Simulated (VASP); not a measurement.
# From one sheet to two: 1T-CdCl2 monolayer

What are the lattice, gap and band positions of 1T-CdCl2 monolayer, and what does a second sheet change?

Program: VASP 6.6.1. Level of theory: optB86b-vdW; plane waves and PAW (Cd, Cl), in the first sound run; inputs show where later runs differ. Results are calculated unless marked as measured.

Most raw output is cut from this account.

**1. Starting point**

The cell holds 3 atoms: 1 Cd and 2 Cl. Cell: a = 3.900 Å, b = 3.900 Å, c = 22.000 Å, α = 90.0°, β = 90.0°, γ = 120.0°. Vacuum lies along c.

**2. Relaxing the monolayer**

The sheet's cell relaxes in its plane with the atoms, while the vacuum is kept.

Contents of INCAR:

```
SYSTEM = CdCl2
PREC = Normal
ENCUT = 360
EDIFF = 1E-06
NELM = 120
ISMEAR = 0
SIGMA = 0.03
LREAL = .FALSE.
ALGO = Normal
GGA = MK
AGGAC = 0
LUSE_VDW = .TRUE.
PARAM1 = 0.1234
PARAM2 = 1
LASPH = .TRUE.
NBANDS = 19
LORBIT = 11
LWAVE = .FALSE.
LCHARG = .FALSE.
KPAR = 4
IBRION = 2
NSW = 50
ISIF = 3
EDIFFG = -0.015
POTIM = 0.4
IDIPOL = 3
LDIPOL = .TRUE.
DIPOL = 0.5 0.5 0.5
LATTICE_CONSTRAINTS = .TRUE. .TRUE. .FALSE.
```

Contents of POSCAR:

```
CdCl2
1.0
    3.9000000000      0.0000000000      0.0000000000
   -1.9500000000      3.3774990748      0.0000000000
    0.0000000000      0.0000000000     22.0000000000
Cd Cl
1 2
Direct
    0.0000000000      0.0000000000      0.5000000000
    0.3333333333      0.6666666667      0.4318181818
    0.6666666667      0.3333333333      0.5681818182
```

Contents of KPOINTS:

```
Automatic mesh
0
Gamma
9 9 1
0 0 0
```

Potentials, in the order of the species: Cd and Cl (PBE family, release 64).

Command:

```
$ mpirun -np 4 vasp_std
```

Wall time 4.9 min (4 MPI ranks of AMD EPYC 7R43, shared host); peak memory 1.6 GiB.

The gap is read on the k-mesh alone, so it is an upper bound where the band edges lie off the mesh. The PAW data sets were made with PBE, which is usual practice but a small mismatch for other functionals. The run keeps the 12 symmetry operations of its start, so it cannot find a distortion of lower symmetry.

The steps of the relaxation:

```
step  energy less that of the first step (eV)  largest force (eV/Å)  pressure (GPa)  volume (Å³)
   1                                   0.0000                0.3778           -0.74       289.79
   2                                  -0.0382                0.1159           -0.22       279.62
   3                                  -0.0405                0.0297           -0.05       276.67
   4                                  -0.0405                0.0220           -0.03       276.41
   5                                  -0.0406                0.0185           -0.03       276.57
   6                                  -0.0407                0.0084           -0.02       277.03
```

```
cell as run  before  after  change
      a (Å)   3.900  3.813  -2.2 %
      b (Å)   3.900  3.813  -2.2 %
```

The atoms that moved most (Å, along periodic axes as changes of fractional coordinates times the final cell, across vacuum about the mean position):

```
atom     dx     dy      dz  length
 Cl2  0.000  0.000   0.024   0.024
 Cl3  0.000  0.000  -0.024   0.024
```

The relaxed structure:

```xyz
3
Lattice="3.8132 0.0000 0.0000 -1.9066 3.3023 0.0000 0.0000 0.0000 22.0000" Properties=species:S:1:pos:R:3
Cd    0.0000    0.0000   11.0000
Cl    0.0000    2.2015    9.5237
Cl    1.9066    1.1008   12.4763
```

Numbers from this step:

| Quantity | Value |
| --- | --- |
| electronic cycles | 66 |
| electrons | 26 |
| free energy (TOTEN) | -1.022 eV |
| Fermi energy | -5.851 eV |
| metallic | no |
| dipole moment | 0, 0, 0 e·Å |
| gap on the k-mesh | 3.891 eV |
| least direct gap on the k-mesh | 3.891 eV |

The run ended after 6 ionic steps, 0.041 eV below its first step, once forces and stress met EDIFFG = -0.015.

**3. A second relaxation**

The plane waves were chosen for the start cell, so the relaxation is repeated from its end.

Edit INCAR of step 2 so:

```diff
@@ -21,3 +21,3 @@
 IBRION = 2
-NSW = 50
+NSW = 30
 ISIF = 3
```

Contents of POSCAR:

```
CdCl2
1.0
    3.8131760161      0.0000000000      0.0000000000
   -1.9065880081      3.3023072991      0.0000000000
    0.0000000000      0.0000000000     22.0000000000
Cd Cl
1 2
Direct
    0.0000000000      0.0000000000      0.5000000000
    0.3333333333      0.6666666667      0.4328971676
    0.6666666667      0.3333333333      0.5671028324
```

KPOINTS is that of step 2.

Command:

```
$ mpirun -np 4 vasp_std
```

The job ended after 2 min (4 MPI ranks; peak memory 1.5 GiB).

Little changed from the start: no atom moved by 0.005 Å and no cell edge by 0.1 %.

Numbers from this step:

| Property | Result |
| --- | --- |
| electronic cycles | 28 |
| free energy (TOTEN) | -1.014 eV |
| Fermi energy | -5.853 eV |
| gap on the k-mesh | 3.887 eV |
| least direct gap on the k-mesh | 3.887 eV |

The run ended after 2 ionic steps, 0.000 eV below its first step, once forces and stress met EDIFFG = -0.015.

**4. Potential and states of the slab**

A static run writes the electrostatic potential without exchange and correlation (LVHAR), which is flat in the vacuum and gives the level to count from. The dipole correction cancels the field that unlike faces would set up across the vacuum.

Contents of INCAR:

```
SYSTEM = CdCl2
PREC = Normal
ENCUT = 360
EDIFF = 1E-06
NELM = 120
ISMEAR = 0
SIGMA = 0.03
LREAL = .FALSE.
ALGO = Fast
GGA = MK
AGGAC = 0
LUSE_VDW = .TRUE.
PARAM1 = 0.1234
PARAM2 = 1
LASPH = .TRUE.
NBANDS = 19
LORBIT = 11
LWAVE = .FALSE.
LCHARG = .TRUE.
IDIPOL = 3
LDIPOL = .TRUE.
DIPOL = 0.5 0.5 0.5
LVHAR = .TRUE.
LVACPOTAV = .TRUE.
NEDOS = 1500
LELF = .TRUE.
```

Contents of POSCAR:

```
CdCl2
1.0
    3.8153880003      0.0000000000      0.0000000000
   -1.9076940002      3.3042229336      0.0000000000
    0.0000000000      0.0000000000     22.0000000000
Cd Cl
1 2
Direct
    0.0000000000      0.0000000000      0.5000000000
    0.3333333333      0.6666666667      0.4329108647
    0.6666666667      0.3333333333      0.5670891353
```

KPOINTS is that of step 3.

Contents of KPOINTS_OPT:

```
Line mode
14
Line-mode
Reciprocal
  0.00000000   0.00000000   0.00000000 GAMMA
  0.50000000   0.00000000   0.00000000 M

  0.50000000   0.00000000   0.00000000 M
  0.33333333   0.33333333   0.00000000 K

  0.33333333   0.33333333   0.00000000 K
  0.00000000   0.00000000   0.00000000 GAMMA
```

Command:

```
$ mpirun -np 4 vasp_std
```

Run time: 47 s. Hardware: 4 MPI ranks; peak memory 0.87 GiB; 3 min of CPU time.

Numbers from this step:

```
electronic cycles                                 : 21
Fermi energy                                      : -5.890 eV
least gap on mesh and path                        : 3.887 eV
least direct gap on mesh and path                 : 3.887 eV
vacuum levels                                     : 2.047, 2.047 eV
ionisation potentials of the upper and lower face : 8.067, 8.067 eV
electron affinities of the upper and lower face   : 4.180, 4.180 eV
```

The electronic bands at the labelled points (eV, zero at the valence-band top; v1 is the highest filled band, c1 the lowest empty one):

| point | v4 | v3 | v2 | v1 | c1 | c2 | c3 | c4 |
| --- | --- | --- | --- | --- | --- | --- | --- | --- |
| Γ | -0.53 | -0.53 | 0.00 | 0.00 | 3.89 | 6.23 | 7.24 | 7.26 |
| 0.46 of the way | -0.89 | -0.88 | -0.48 | -0.06 | 4.79 | 7.08 | 7.71 | 8.06 |
| M | -1.35 | -1.31 | -0.23 | -0.10 | 4.71 | 7.00 | 9.24 | 9.25 |
| 0.46 of the way | -1.64 | -1.37 | -0.32 | -0.23 | 4.98 | 7.54 | 9.00 | 9.51 |
| K | -2.01 | -1.75 | -0.35 | -0.35 | 5.24 | 8.39 | 8.40 | 9.82 |
| 0.54 of the way | -1.40 | -0.77 | -0.31 | -0.30 | 4.96 | 7.54 | 7.63 | 8.41 |
| Γ | -0.53 | -0.53 | 0.00 | 0.00 | 3.89 | 6.23 | 7.24 | 7.26 |

Of the projections kept (Cd, Cl), the largest for each band there; the rest of the weight can lie on other orbitals:

| point | v4 | v3 | v2 | v1 | c1 | c2 | c3 | c4 |
| --- | --- | --- | --- | --- | --- | --- | --- | --- |
| Γ | Cl 0.97 | Cl 0.97 | Cl 0.88 | Cl 0.88 | Cl 0.52 | Cd 0.59 | Cl 0.69 | Cd 0.58 |
| M | Cl 0.94 | Cl 0.95 | Cl 0.89 | Cl 0.88 | Cd 0.64 | Cd 0.52 | Cd 0.80 | Cd 0.80 |
| K | Cl 0.85 | Cl 0.92 | Cl 0.89 | Cl 0.89 | Cd 0.58 | Cd 0.51 | Cd 0.51 | Cl 0.53 |
| Γ | Cl 0.97 | Cl 0.97 | Cl 0.88 | Cl 0.88 | Cl 0.52 | Cd 0.59 | Cl 0.69 | Cd 0.58 |

Zero at the Fermi level. Table of planar average of the electrostatic potential by height:

height (Å), planar average of the electrostatic potential (eV) and a bar from the least value:
```
        0       7.94 ##############################
        1       7.94 ##############################
        2       7.94 ##############################
        3       7.94 ##############################
        4       7.94 ##############################
        5       7.94 ##############################
        6       7.94 ##############################
        7       7.93 ##############################
        8       7.71 #############################
        9       1.01 ###########
       10      -2.78 
       11      -0.45 #######
       12      -2.78 
       13       1.01 ###########
       14       7.71 #############################
       15       7.93 ##############################
       16       7.94 ##############################
       17       7.94 ##############################
       18       7.94 ##############################
       19       7.94 ##############################
       20       7.94 ##############################
       21       7.94 ##############################
```

Density of states in the PAW spheres, an atom over height of the layer and energy from the Fermi level.

Ten even steps from '0' (0.00 states/eV) to '9' (2.73 states/eV), each cell a mean:
```
000
000
101
929
616
303
202
505
505
202
101
101
101
111
212
222
000
000
000
000
000
000
```
Columns: height of the layer (Å) from 9.5 to 12.5; rows upwards: energy from the Fermi level (eV) from -4.9 to 0.5.

Valence density in the ca plane at fractional y = 0.000, with atoms of Cd within 0.2 Å of it. It is the smooth field of the valence electrons, not physical close to the nuclei.

Ten steps, logarithmic in the rise over the least value, from '0' (0.00 × 1e0 e/Å³) to '9' (8.89 × 1e0 e/Å³), each cell a mean:
```
00000000000000000000136898631000000000000000
00000000000000000000124676421000000000000000
00000000000000000011222333222110000000000000
00000000000000000012222111222210000000000000
00000000000000000123332111233221000000000000
00000000000000000112322111223211000000000000
00000000000000000012222222222210000000000000
00000000000000000001123454321100000000000000
00000000000000000000125787521000000000000000
00000000000000000000136999631000000000000000
```
Columns run along c (16.0 Å, from fractional 0.10 to 0.83 of the cell), rows up along a (3.8 Å). Atoms in or near the plane, at fractional coordinates: Cd at (0.50, 0.00).

ELF in the ca plane at fractional y = 0.000, with atoms of Cd within 0.2 Å of it. It is the smooth field of the valence electrons, not physical close to the nuclei.

Ten even steps from '0' (0.00) to '9' (0.76), each cell a mean:
```
00000000000000000000122000221000000000000000
00000000000000000011112222211110000000000000
00000000000000001245531222134543122000000000
00000000000000112578873111378875200100000000
00000000000001013689996201599996421100000000
00000000000000013589985111489986311000000000
00000000000002112467652111246763100000000000
00000000000000000123212222212221000000000000
00000000000000000000113101311000000000000000
00000000000000000000122000221000000000000000
```
Columns run along c (16.0 Å, from fractional 0.10 to 0.83 of the cell), rows up along a (3.8 Å). Atoms in or near the plane, at fractional coordinates: Cd at (0.50, 0.00).

The map of layer states is cut here 0.5 eV above the Fermi level, so it leaves out the states above that, and it starts at -5 eV, leaving out a taller peak below that would set the scale.

The vacuum level lies 8.07 eV above the highest filled level at the upper face; both faces agree, as the slab has next to no dipole.

The program found no field-free point at its default tolerance, but its printed level agrees with the flat part of the planar average.

**5. The slab in a field, field -0.1**

A field across the slab, with the atoms held, gives the electronic response: the dipole changes linearly with the field, and the energy has a linear term from the slab's own dipole and a quadratic one from its polarisability.

Edit INCAR of step 4 so:

```diff
@@ -18,3 +18,4 @@
 LWAVE = .FALSE.
-LCHARG = .TRUE.
+LCHARG = .FALSE.
+KPAR = 4
 IDIPOL = 3
@@ -22,5 +23,2 @@
 DIPOL = 0.5 0.5 0.5
-LVHAR = .TRUE.
-LVACPOTAV = .TRUE.
-NEDOS = 1500
-LELF = .TRUE.
+EFIELD = -0.1
```

POSCAR is that of step 4.

KPOINTS is that of step 4.

Command:

```
$ mpirun -np 4 vasp_std
```

Run time: 88 s. Hardware: 4 MPI ranks; peak memory 1.5 GiB.

Numbers from this step:

| Item | Value |
| --- | --- |
| electronic cycles | 22 |
| free energy (TOTEN) | -1.016 eV |
| Fermi energy | -5.893 eV |
| dipole moment | 0, 0, -0.02836 e·Å |
| gap on the k-mesh | 3.885 eV |
| least direct gap on the k-mesh | 3.885 eV |

Force by atom:

```
atom  x (eV/Å)  y (eV/Å)  z (eV/Å)    size
 Cd1    0.0000    0.0000    0.0510  0.0510
 Cl2    0.0000    0.0000   -0.0125  0.0125
 Cl3    0.0000    0.0000   -0.0384  0.0384
```

VASP counts the dipole in electrons times Å, so a positive number points the physical dipole along −c. A positive EFIELD is likewise a physical field along −c.

Energy at zero smearing: -1.01585 eV.

**6. The slab in a field, field 0.1**

Edit INCAR of step 5 so:

```diff
@@ -23,2 +23,2 @@
 DIPOL = 0.5 0.5 0.5
-EFIELD = -0.1
+EFIELD = 0.1
```

POSCAR is that of step 5.

KPOINTS is that of step 5.

Command:

```
$ mpirun -np 4 vasp_std
```

Elapsed: 87 s, on 4 MPI ranks; peak memory 1.5 GiB; 5.7 min of CPU time.

This step gave:

```
Fermi energy  : -5.892 eV
dipole moment : 0, 0, 0.02836 e·Å
```

Energy at zero smearing: -1.01585 eV.

**7. With spin-orbit coupling**

This step: optB86b-vdW, spin-orbit coupling; plane waves and PAW (Cd, Cl) (VASP 6.6.1).

For heavy elements spin-orbit coupling shifts the highest filled levels.

Edit INCAR of step 6 so:

```diff
@@ -15,4 +15,7 @@
 LASPH = .TRUE.
-NBANDS = 19
-LORBIT = 11
+LNONCOLLINEAR = .TRUE.
+MAGMOM = 0 0 0 0 0 0 0 0 0
+NBANDS = 38
+GGA_COMPAT = .FALSE.
+LSORBIT = .TRUE.
 LWAVE = .FALSE.
@@ -23,2 +26 @@
 DIPOL = 0.5 0.5 0.5
-EFIELD = 0.1
```

POSCAR is that of step 6.

KPOINTS is that of step 6.

KPOINTS_OPT is that of step 4.

Command:

```
$ mpirun -np 4 vasp_ncl
```

Elapsed: 4.3 min, on 4 MPI ranks; peak memory 2.6 GiB; 17 min of CPU time.

This step gave:

| Quantity | Value |
| --- | --- |
| electronic cycles | 23 |
| free energy (TOTEN) | -1.043 eV |
| Fermi energy | -5.854 eV |
| least gap on mesh and path | 3.860 eV |
| least direct gap on mesh and path | 3.860 eV |
| dipole moment | 0, 0, 0 e·Å |

On-site spin-orbit energy by atom:

```csv
atom,on-site spin-orbit energy (eV)
Cd1,-0.0506
Cl2,-0.0034
Cl3,-0.0034
```

The electronic bands at the labelled points (eV, zero at the valence-band top; v1 is the highest filled band, c1 the lowest empty one):

```
          point     v4     v3     v2     v1    c1    c2    c3    c4
              Γ  -0.05  -0.05   0.00   0.00  3.86  3.86  6.19  6.19
0.46 of the way  -0.51  -0.51  -0.08  -0.08  4.76  4.76  7.03  7.03
              M  -0.26  -0.26  -0.12  -0.12  4.68  4.68  6.97  6.97
0.46 of the way  -0.35  -0.35  -0.25  -0.25  4.95  4.95  7.50  7.50
              K  -0.39  -0.39  -0.36  -0.36  5.21  5.21  8.28  8.28
0.54 of the way  -0.35  -0.35  -0.31  -0.31  4.93  4.93  7.48  7.48
              Γ  -0.05  -0.05   0.00   0.00  3.86  3.86  6.19  6.19
```

On this path the gap is direct, 3.86 eV, with the valence top at Γ and the conduction bottom at Γ.

**8. A rigid stacking**

This step: optB86b-vdW; plane waves and PAW (Cd, Cl) (VASP 6.6.1).

System of this step: bilayer of 1T-CdCl2 monolayer. The cell holds 6 atoms: 2 Cd and 4 Cl. Cell: a = 3.815 Å, b = 3.815 Å, c = 26.004 Å, α = 90.0°, β = 90.0°, γ = 120.0°. upper sheet same orientation, shifted by (0.00, 0.00). Vacuum lies along c.

Two rigid sheets are set at a typed distance in several high-symmetry stackings, to find where to start. The upper sheet is shifted or turned in the plane and never flipped over.

Contents of INCAR:

```
SYSTEM = CdCl2
PREC = Normal
ENCUT = 360
EDIFF = 1E-05
NELM = 120
ISMEAR = 0
SIGMA = 0.03
LREAL = .FALSE.
ALGO = Fast
GGA = MK
AGGAC = 0
LUSE_VDW = .TRUE.
PARAM1 = 0.1234
PARAM2 = 1
LASPH = .TRUE.
NBANDS = 32
LORBIT = 11
LWAVE = .FALSE.
LCHARG = .FALSE.
KPAR = 4
IDIPOL = 3
LDIPOL = .TRUE.
DIPOL = 0.5 0.5 0.5
```

Contents of POSCAR:

```
CdCl2
1.0
    3.8153880003      0.0000000000      0.0000000000
   -1.9076940002      3.3042229336      0.0000000000
    0.0000000000      0.0000000000     26.0038439064
Cd Cl
2 4
Direct
    0.0000000000      0.0000000000      0.3836340900
    0.0000000000      0.0000000000      0.6163659100
    0.3333333300      0.6666666700      0.3268747500
    0.6666666700      0.3333333300      0.4403934300
    0.3333333300      0.6666666700      0.5596065700
    0.6666666700      0.3333333300      0.6731252500
```

KPOINTS is that of step 7.

Command:

```
$ mpirun -np 4 vasp_std
```

Run time: 98 s. Hardware: 4 MPI ranks; peak memory 1.7 GiB.

Numbers from this step:

- electronic cycles: 20
- electrons: 52
- free energy (TOTEN): -2.221 eV
- Fermi energy: -4.395 eV
- gap on the k-mesh: 3.680 eV
- least direct gap on the k-mesh: 3.680 eV

Energy at zero smearing: -2.22071 eV.

**9. A rigid stacking**

INCAR is that of step 8.

Contents of POSCAR:

```
CdCl2
1.0
    3.8153880003      0.0000000000      0.0000000000
   -1.9076940002      3.3042229336      0.0000000000
    0.0000000000      0.0000000000     26.0038439064
Cd Cl
2 4
Direct
    0.0000000000      0.0000000000      0.3836340900
    0.3333333300      0.6666666700      0.6163659100
    0.3333333300      0.6666666700      0.3268747500
    0.6666666700      0.3333333300      0.4403934300
    0.6666666700      0.3333333300      0.5596065700
    0.0000000000      1.0000000000      0.6731252500
```

KPOINTS is that of step 8.

Command:

```
$ mpirun -np 4 vasp_std
```

Run time: 97 s. Hardware: 4 MPI ranks; peak memory 1.7 GiB; 6.4 min of CPU time.

Energy at zero smearing: -2.09420 eV.

**10. A rigid stacking**

INCAR is that of step 9.

Contents of POSCAR:

```
CdCl2
1.0
    3.8153880003      0.0000000000      0.0000000000
   -1.9076940002      3.3042229336      0.0000000000
    0.0000000000      0.0000000000     26.0038439064
Cd Cl
2 4
Direct
    0.0000000000      0.0000000000      0.3836340900
    0.6666666700      0.3333333300      0.6163659100
    0.3333333300      0.6666666700      0.3268747500
    0.6666666700      0.3333333300      0.4403934300
    1.0000000000      0.0000000000      0.5596065700
    0.3333333300      0.6666666700      0.6731252500
```

KPOINTS is that of step 9.

Command:

```
$ mpirun -np 4 vasp_std
```

It took 96 s on 4 MPI ranks; peak memory 1.7 GiB.

Energy at zero smearing: -2.22095 eV.

**11. A rigid stacking**

INCAR is that of step 10.

Contents of POSCAR:

```
CdCl2
1.0
    3.8153880003      0.0000000000      0.0000000000
   -1.9076940002      3.3042229336      0.0000000000
    0.0000000000      0.0000000000     26.0038439064
Cd Cl
2 4
Direct
    0.0000000000      0.0000000000      0.3836340900
    0.0000000000      0.0000000000      0.6163659100
    0.3333333300      0.6666666700      0.3268747500
    0.6666666700      0.3333333300      0.4403934300
    0.6666666700      0.3333333300      0.5596065700
    0.3333333300      0.6666666700      0.6731252500
```

KPOINTS is that of step 10.

Command:

```
$ mpirun -np 4 vasp_std
```

Wall time 97 s (4 MPI ranks); peak memory 1.7 GiB; 6.4 min of CPU time.

Energy at zero smearing: -2.09340 eV.

**12. A rigid stacking**

INCAR is that of step 11.

Contents of POSCAR:

```
CdCl2
1.0
    3.8153880003      0.0000000000      0.0000000000
   -1.9076940002      3.3042229336      0.0000000000
    0.0000000000      0.0000000000     26.0038439064
Cd Cl
2 4
Direct
    0.0000000000      0.0000000000      0.3836340900
    0.3333333300      0.6666666700      0.6163659100
    0.3333333300      0.6666666700      0.3268747500
    0.6666666700      0.3333333300      0.4403934300
    0.0000000000      1.0000000000      0.5596065700
    0.6666666700      0.3333333300      0.6731252500
```

KPOINTS is that of step 11.

Command:

```
$ mpirun -np 4 vasp_std
```

Run time: 94 s. Hardware: 4 MPI ranks; peak memory 1.7 GiB.

Energy at zero smearing: -2.22110 eV.

(Part 1 of 2 ends here.)

[Lines on the potential files, build, host, timing and source positions are cut from VASP's logs without a mark.]

[Logs are printed without paths, hosts, clocks, repeated set-up lines and the standing remarks that a program may print on its own settings, such as how far it seeks lower states.]

[Hosts, paths, dates, database ids (printed as entryN), source tags and the programs' standing remarks are cut or masked in the printed files.]

[Runs that stopped without an error message from VASP are left out.]

[In band tables of VASP the shares of atoms and orbitals are scaled to a sum of 1 inside the atoms' spheres.]
